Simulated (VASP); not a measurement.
VASP runs on Au (fcc) share one base input (LDA (Ceperley-Alder, Perdew-Zunger), plane waves, VASP's LDA PAW potentials (set 64)) and change the settings named in each case.

File KPOINTS:
```
Automatic mesh
0
Gamma
13 13 13
0 0 0
```

INCAR:
```
# general
SYSTEM   =  Au
PREC     =  Accurate
ENCUT    =  550
LREAL    =  .FALSE.
LASPH    =  .TRUE.

# electronic loop
EDIFF    =  1E-7
NELM     =  100
ALGO     =  Normal
LMAXMIX  =  6

# smearing
ISMEAR   =  1
SIGMA    =  0.1

# ions
ISIF     =  2

# output
LWAVE    =  .FALSE.
LCHARG   =  .FALSE.
```

### POSCAR
```
Au
1
    0.0000000000     2.0400000000     2.0400000000
    2.0400000000     0.0000000000     2.0400000000
    2.0400000000     2.0400000000     0.0000000000
Au
1
Direct
  0.0000000000   0.0000000000   0.0000000000
```

POTCAR, in this order: Au (LDA.64 set). Program: vasp_std.

```json
[
 {"change": "base run", "P (GPa)": "-4.19", "electronic steps": "11"},
 {"change": "NBANDS = 7, NEDOS = 601", "P (GPa)": "-4.19", "electronic steps": "11"},
 {"change": "NBANDS = 8, NEDOS = 601", "P (GPa)": "-4.19", "electronic steps": "11"},
 {"change": "NBANDS = 10, NEDOS = 601", "P (GPa)": "-4.19", "electronic steps": "11"},
 {"change": "NBANDS = 14, NEDOS = 601", "P (GPa)": "-4.17", "electronic steps": "10"},
 {"change": "NBANDS = 22, NEDOS = 601", "P (GPa)": "-4.19", "electronic steps": "11"},
 {"change": "NBANDS = 38, NEDOS = 601", "P (GPa)": "-4.19", "electronic steps": "11"},
 {"change": "NBANDS = 70, NEDOS = 601", "P (GPa)": "-4.19", "electronic steps": "11"},
 {"change": "NBANDS = 134, NEDOS = 601", "P (GPa)": "-4.19", "electronic steps": "11"}
]
```

The compound is Au in the fcc structure. The cell was not relaxed at this level.
